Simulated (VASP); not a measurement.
A convergence study with VASP on MgSe (rock salt): one setting is varied, all else stays as given below, so the limit is that of these other settings.

```xyz
2
Lattice="0.0000 2.7300 2.7300 2.7300 0.0000 2.7300 2.7300 2.7300 0.0000" Properties=species:S:1:pos:R:3 pbc="T T T"
Mg     0.0000     0.0000     0.0000
Se     2.7300     2.7300     2.7300
```

All values below come from PBE GGA, VASP's PBE PAW potentials (set 64) (plane waves; VASP 6.6.1). The tightest run used: 550 eV cut-off, 18×18×18 Γ-centred mesh, Gaussian smearing of 0.010 eV, potentials Mg Se.

```csv
setting,mean ε∞,highest Γ mode (cm⁻¹),irreducible k-points
4×4×4 mesh,9.05,185.1,8
6×6×6 mesh,7.07,187.7,16
8×8×8 mesh,6.66,188.0,29
```

### Question
These are the cheaper rows. Estimate the results at 18×18×18 mesh, and how far the last row shown lies from them.

### Answer

```tsv
quantity	tightest run	last row shown is off by
mean ε∞	6.54	0.12
highest Γ mode (cm⁻¹)	188.0	0.0
```

Left out are rungs that failed or repeat a setting and relaxations that didn't move; long series are thinned to 24 rows.

The compound is MgSe in the rock salt structure. The cell was not relaxed at this level.
